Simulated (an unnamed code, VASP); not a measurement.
# HfGe: VASP beside the unnamed code, part 2 of 2

Aim: how closely do two programs agree when they are given the same cell, functional and k mesh? The cell is generated by rule, not measured, and may not be a known phase. The cell is taken from a series of runs on this material, whose earlier steps may have relaxed, scaled, displaced or heated it; both programs get it as it stands.

VASP 6.6.1 and the unnamed code.

So far: Set-up; VASP: relaxation of cell and atoms, PBEsol, pair 1; the unnamed code: relaxation of cell and atoms, PBEsol, pair 1; Comparison.

## (5) VASP: relaxation of cell and atoms, PBEsol, pair 2

Level of this step: PBEsol; plane waves and PAW (Hf_pv, Ge_d); invented cell (VASP).

The relaxed volume is the usual yardstick between codes: in a stiff, nearly cubic crystal its relative difference is about their pressure difference at one cell divided by the bulk modulus.

File INCAR:

```
SYSTEM = HfGe
PREC = Accurate
ENCUT = 500
EDIFF = 1E-07
NELM = 120
ISMEAR = 1
SIGMA = 0.2
LREAL = .FALSE.
ALGO = Normal
GGA = PS
NBANDS = 18
LASPH = .TRUE.
LORBIT = 11
LWAVE = .FALSE.
LCHARG = .FALSE.
ISIF = 3
IBRION = 2
NSW = 80
EDIFFG = -0.005
GGA_COMPAT = .FALSE.
NELMIN = 4
KPAR = 2
```

File POSCAR:

```
HfGe
1.0
    1.9511440000     -2.4660600000      0.0000000000
    1.9511440000      2.4660600000      0.0000000000
    0.0000000000      0.0000000000      3.7821680000
Hf Ge
1 1
Direct
    0.0000000000      0.0000000000      0.0000000000
    0.5000000000      0.5000000000      0.5000000000
```

File KPOINTS:

```
Automatic mesh
0
Gamma
14 14 12
0 0 0
```

Potentials, in the order of the species: Hf_pv and Ge_d (PBE family, release 64).

On the command line:

```console
> mpirun -np 2 vasp_std
```

Numbers of over 12 decimals in the logs are rounded to 6 here.

The log of the run:

```text
[banner, memory and clock lines left out]
running    2 mpi-ranks, on    1 nodes
[...]
[... a notice as in an earlier step ...]

 LDA part: xc-table for (Slater+PW92), standard interpolation
 POSCAR, INCAR and KPOINTS ok, starting setup
[...]
entering main loop
       N       E                     dE             d eps       ncg     rms          rms(c)
DAV:   1     0.137171823071E+03    0.13717E+03   -0.12539E+04 15696   0.285E+03
DAV:   2    -0.333817134743E+01   -0.14051E+03   -0.13681E+03 15656   0.505E+02
DAV:   3    -0.168690036975E+02   -0.13531E+02   -0.13336E+02 17486   0.103E+02
DAV:   4    -0.171717161352E+02   -0.30271E+00   -0.30136E+00 17430   0.156E+01
[...]
DAV:  11    -0.165222532123E+02   -0.16766E-05   -0.16140E-05 18312   0.520E-02    0.400E-02
DAV:  12    -0.165222528548E+02    0.35747E-06   -0.81856E-07 18568   0.915E-03    0.696E-03
DAV:  13    -0.165222528392E+02    0.15602E-07   -0.10373E-07  8644   0.437E-03
   1 F= -.16522253E+02 E0= -.16522447E+02  d E =-.165223E+02
[... from here on, the cycles between the ionic steps are left out ...]
   2 F= -.16522457E+02 E0= -.16522677E+02  d E =-.204277E-03
   3 F= -.16522483E+02 E0= -.16522696E+02  d E =-.230161E-03
   4 F= -.16522603E+02 E0= -.16522851E+02  d E =-.120151E-03
   5 F= -.16522603E+02 E0= -.16522850E+02  d E =-.120249E-03
   6 F= -.16522606E+02 E0= -.16522853E+02  d E =-.243660E-05
 trial-energy change:   -0.000002  1 .order   -0.000003   -0.000004   -0.000002
 step:   1.7061(harm=  1.7061)  dis= 0.00000  next Energy=   -16.522607 (dE=-0.337E-05)
 reached required accuracy - stopping structural energy minimisation
```

Parts of OUTCAR (step 5):

```text
  Total       -0.0056410     -0.0043602      0.0028582      0.0000000      0.0000000      0.0000000
  in kB       -0.2492079     -0.1926250      0.1262697      0.0000000      0.0000000      0.0000000
  external PRESSURE =      -0.1051878 kB  Pullay stress =       0.0000000 kB

 POSITION                                       TOTAL-FORCE (eV/Angst)
 -----------------------------------------------------------------------------------
      0.00000      0.00000      0.00000         0.000000      0.000000      0.000000
      1.95363      0.00000      1.89097        -0.000000      0.000000      0.000000
 -----------------------------------------------------------------------------------
    total drift:                                0.000000      0.000000     -0.000000

  FREE ENERGIE OF THE ION-ELECTRON SYSTEM (eV)
  ---------------------------------------------------
  free  energy   TOTEN  =       -16.5226056860 eV

  energy  without entropy=      -16.5233468602  energy(sigma->0) =      -16.52285274

[... 1 part as in an earlier step ...]

[... 3 further parts left out ...]
[key lines of the parts left out:]
E-fermi :   6.5828
```

## (6) the unnamed code: relaxation of cell and atoms, PBEsol, pair 2

The same cell, functional, mesh and smearing now go to the unnamed code, which takes its cutoff from its data sets.

The cell is taken from a series of runs on this material, whose earlier steps may have relaxed, scaled, displaced or heated it; both programs get it as it stands.

File input.yaml:

```yaml
crystal:
  lattice:
    - [1.9511442031, -2.4660604142, 0.0]
    - [1.9511442031, 2.4660604142, 0.0]
    - [0.0, 0.0, 3.7821678061]
  atoms:
    - { symbol: Hf, position: [0.0, 0.0, 0.0] }
    - { symbol: Ge, position: [0.5, 0.5, 0.5] }
kpoints:
  mp_grid: { grid: [14, 14, 12] }
hamiltonian:
  xc: pbesol
scf:
  occupations: { method: methfessel_paxton, width: 0.2 }
output:
  forces: true
  stress: true
  eigenvalues: true
relax:
  adjacent_minimum: "off"
  f_tol: 0.001
  max_steps: 60
  cell: { stress_tol: 0.01 }
```

On the command line:

```console
> dft run input.yaml --threads 4 --pin off --max-ram 7168MiB --backend cpu --events-out ev --progress --plain --runs-dir out
```

The log of the run:

```text
[...]
Crystal: 2 atoms, lattice volume = 36.397 Å³
Basis set: ecut = 420 eV, 707 PW (Γ), exchange–correlation on 48×48×54 points (8 copies of the dense FFT grid, shifted against one another)
Bands: 24, of which v1, the nominal top of the filled ones, is band 20 counted from 1 (19 counted from 0)
Symmetry: 8 space group operations
[...]
k-points: 399 of 2352
[...]
k-point 398: bands = [... 16 lower, 12.3507, 13.0942, 13.6850, 14.5683, 20.7627, 21.8519, 22.1336, 24.5999]
--- Relaxed structure (4 steps of the walk, 4 accepted, 1 SCFs on fresh bases) ---
[...]
cell:  # Å, volume = 36.3606 Å³
    - [1.953530, -2.458250, 0.0]
    - [1.953530, 2.458250, 0.0]
    - [0.0, 0.0, 3.785775]
  atoms:
    - { symbol: Hf, position: [0, 0, 0.0] }
    - { symbol: Ge, position: [0.500000, 0.500000, 0.500000] }
[key lines of the parts left out:]
SCF converged after 7 iterations
Free energy (F): -19852.597315 eV
Fermi energy:    18.014091 eV
P = ⅓ Tr σ = -0.0001 GPa (-0.001 kbar)
```

It took 13 s on 4 threads of Intel Xeon 6975P-C (Granite Rapids), shared host; peak memory 0.69 GiB.

## (7) Differences

What differs besides the data sets and the points named for the pairs above, as far as they apply: the data sets hold 40 valence electrons in the unnamed code (on its default PAW (the set named soft_2) files) and 24 in VASP. Total energies have different zeros and are not compared.

The two programs side by side:

| quantity | unnamed code | VASP | difference |
| --- | --- | --- | --- |
| volume (Å³) | 36.36 | 36.27 | +0.26 % |
| edge a after relaxation, in the typed setting (Å) | 3.140 | 3.137 | +0.10 % |
| edge c after relaxation, in the typed setting (Å) | 3.786 | 3.782 | +0.10 % |

## (8) VASP: relaxation of cell and atoms, PBEsol, pair 3

The relaxed volume is the usual yardstick between codes: in a stiff, nearly cubic crystal its relative difference is about their pressure difference at one cell divided by the bulk modulus. This pair takes another cell of the material, with 4 atoms against 2 for the pair before.

Changes to INCAR since step 5:

```diff
@@ -10,3 +10,3 @@
 GGA = PS
-NBANDS = 18
+NBANDS = 30
 LASPH = .TRUE.
```

File POSCAR:

```
HfGe
1.0
    6.0311430000      0.0000000000      0.0000000000
    0.0000000000      3.8691910000      0.0000000000
    0.0000000000      0.0000000000      3.0783540000
Hf Ge
2 2
Direct
    0.2500000415      0.0000000000      0.0831022033
    0.7500001244      0.0000000000      0.9168974718
    0.5000000829      0.5000001292      0.5000000000
    0.0000000000      0.5000001292      0.5000000000
```

File KPOINTS:

```
Automatic mesh
0
Gamma
8 12 14
0 0 0
```

On the command line:

```console
> mpirun -np 2 vasp_std
```

The log of the run:

```text
[banner, memory and clock lines left out]
running    2 mpi-ranks, on    1 nodes
[...]
[... a notice as in an earlier step ...]

 LDA part: xc-table for (Slater+PW92), standard interpolation
 POSCAR, INCAR and KPOINTS ok, starting setup
[...]
entering main loop
       N       E                     dE             d eps       ncg     rms          rms(c)
DAV:   1     0.398498791220E+03    0.39850E+03   -0.23719E+04 20208   0.359E+03
DAV:   2     0.272802447493E+02   -0.37122E+03   -0.35780E+03 16874   0.756E+02
DAV:   3    -0.310893300677E+02   -0.58370E+02   -0.56105E+02 19810   0.177E+02
DAV:   4    -0.339721349920E+02   -0.28828E+01   -0.28357E+01 20920   0.402E+01
[...]
DAV:  12    -0.328465951966E+02   -0.12242E-05   -0.85730E-06 23636   0.160E-02    0.343E-02
DAV:  13    -0.328465944446E+02    0.75197E-06   -0.20720E-06 20908   0.869E-03    0.228E-03
DAV:  14    -0.328465944172E+02    0.27453E-07   -0.92173E-08 12806   0.192E-03
   1 F= -.32846594E+02 E0= -.32847639E+02  d E =-.328466E+02
[... from here on, the cycles between the ionic steps are left out ...]
   2 F= -.32846569E+02 E0= -.32847610E+02  d E =0.253330E-04
   3 F= -.32846911E+02 E0= -.32847954E+02  d E =-.316452E-03
   4 F= -.32846911E+02 E0= -.32847954E+02  d E =-.316109E-03
   5 F= -.32846996E+02 E0= -.32848054E+02  d E =-.850266E-04
   6 F= -.32847173E+02 E0= -.32848279E+02  d E =-.262452E-03
   7 F= -.32847177E+02 E0= -.32848382E+02  d E =-.266631E-03
   8 F= -.32847233E+02 E0= -.32848388E+02  d E =-.322594E-03
   9 F= -.32847310E+02 E0= -.32848466E+02  d E =-.768354E-04
  10 F= -.32847364E+02 E0= -.32848525E+02  d E =-.130989E-03
  11 F= -.32847362E+02 E0= -.32848529E+02  d E =0.190427E-05
  12 F= -.32847377E+02 E0= -.32848540E+02  d E =-.124731E-04
[...]
reached required accuracy - stopping structural energy minimisation
```

Parts of OUTCAR (step 8):

```text
  Total       -0.0005102     -0.0011743     -0.0000363      0.0000000      0.0000000      0.0000000
  in kB       -0.0114261     -0.0262982     -0.0008120      0.0000000      0.0000000      0.0000000
  external PRESSURE =      -0.0128454 kB  Pullay stress =       0.0000000 kB

 POSITION                                       TOTAL-FORCE (eV/Angst)
 -----------------------------------------------------------------------------------
      1.50832      0.00000      0.23970        -0.000000      0.000000     -0.000038
      4.52496      0.00000      2.83133         0.000000      0.000000      0.000038
      3.01664      1.93061      1.53551        -0.000000      0.000000      0.000000
     -0.00000      1.93061      1.53551        -0.000000      0.000000      0.000000
 -----------------------------------------------------------------------------------
    total drift:                                0.000363     -0.000503     -0.000384

  FREE ENERGIE OF THE ION-ELECTRON SYSTEM (eV)
  ---------------------------------------------------
  free  energy   TOTEN  =       -32.8473765818 eV

  energy  without entropy=      -32.8508674946  energy(sigma->0) =      -32.84854022

[... 1 part as in an earlier step ...]

[... 3 further parts left out ...]
[key lines of the parts left out:]
E-fermi :   6.9920
```

## (9) the unnamed code: relaxation of cell and atoms, PBEsol, pair 3

The same cell, functional, mesh and smearing now go to the unnamed code, which takes its cutoff from its data sets.

The cell is taken from a series of runs on this material, whose earlier steps may have relaxed, scaled, displaced or heated it; both programs get it as it stands.

input.yaml, the sections that differ from step 6:

```yaml
crystal:
  lattice:
    - [6.0311433789, 0.0, 0.0]
    - [0.0, 3.8691912372, 0.0]
    - [0.0, 0.0, 3.0783535687]
  atoms:
    - { symbol: Hf, position: [0.25, 0.0, 0.0831022594] }
    - { symbol: Hf, position: [0.75, 0.0, 0.9168977406] }
    - { symbol: Ge, position: [0.5, 0.5, 0.5] }
    - { symbol: Ge, position: [0.0, 0.5, 0.5] }
kpoints:
  mp_grid: { grid: [8, 12, 14] }
# hamiltonian, scf, output, relax: as in step 6
```

On the command line:

```console
> dft run input.yaml --threads 4 --pin off --max-ram 7168MiB --backend cpu --events-out ev --progress --plain --runs-dir out
```

The log of the run:

```text
[...]
Crystal: 4 atoms, lattice volume = 71.835 Å³
Basis set: ecut = 420 eV, 1415 PW (Γ), exchange–correlation on 90×54×48 points (8 copies of the dense FFT grid, shifted against one another)
Bands: 48, of which v1, the nominal top of the filled ones, is band 40 counted from 1 (39 counted from 0)
Symmetry: 8 space group operations
[...]
k-points: 280 of 1344
[...]
--- Relaxed structure (4 steps of the walk, 4 accepted, 1 SCFs on fresh bases) ---
[...]
cell:  # Å, volume = 71.7539 Å³
    - [6.037516, 0.0, 0.0]
    - [0.0, 3.866255, 0.0]
    - [0.0, 0.0, 3.073950]
  atoms:
    - { symbol: Hf, position: [0.250000, 0.0, 0.079420] }
    - { symbol: Hf, position: [0.750000, 0.0, 0.920580] }
    - { symbol: Ge, position: [0.500000, 0.500000, 0.5] }
    - { symbol: Ge, position: [0, 0.500000, 0.5] }
[key lines of the parts left out:]
SCF converged after 6 iterations
Free energy (F): -39704.992612 eV
Fermi energy:    18.570200 eV
P = ⅓ Tr σ = 0.0002 GPa (0.002 kbar)
```

Elapsed: 37 s, on 4 threads of Intel Xeon 6975P-C (Granite Rapids), shared host; peak memory 1 GiB.

## (10) Comparison

What differs besides the data sets and the points named for the pairs above, as far as they apply: the data sets hold 80 valence electrons in the unnamed code (on its default PAW (the set named soft_2) files) and 48 in VASP. Total energies have different zeros and are not compared.

Compared:

| quantity | unnamed code | VASP | difference |
| --- | --- | --- | --- |
| volume (Å³) | 71.75 | 71.54 | +0.30 % |
| edge a after relaxation, in the typed setting (Å) | 6.037 | 6.033 | +0.07 % |
| edge b after relaxation, in the typed setting (Å) | 3.866 | 3.861 | +0.13 % |
| edge c after relaxation, in the typed setting (Å) | 3.074 | 3.071 | +0.09 % |

## (11) What came out

```json
{"difference in volume (relaxation of cell and atoms, PBEsol, pair 1)": "0.28 %", "difference in volume (relaxation of cell and atoms, PBEsol, pair 2)": "0.26 %", "difference in volume (relaxation of cell and atoms, PBEsol, pair 3)": "0.30 %"}
```

**Reading.** The difference in volume is 0.30 % (relaxation of cell and atoms, PBEsol, pair 3), within the 1.2 % picked in this series as the mark of a large difference, as far as the stopping tolerances let one tell. The data sets hold unlike numbers of valence electrons (40 in the unnamed code and 24 in VASP and 80 in the unnamed code and 48 in VASP), so part of the differences may come from the potentials. 1 further pair of this series is not shown here. Such differences can come from data sets, numerical settings and the points named under the comparisons, not from the functional's error against experiment.

[Lines on the potential files, build, host, timing and source positions are cut from VASP's logs without a mark.]

[Logs are printed without paths, hosts, clocks, repeated set-up lines and the standing remarks that a program may print on its own settings, such as how far it seeks lower states.]

[Hosts, paths, dates, database ids (printed as entryN), source tags and the programs' standing remarks are cut or masked in the printed files.]

[VASP runs that did not converge can be left out without a line of their own.]
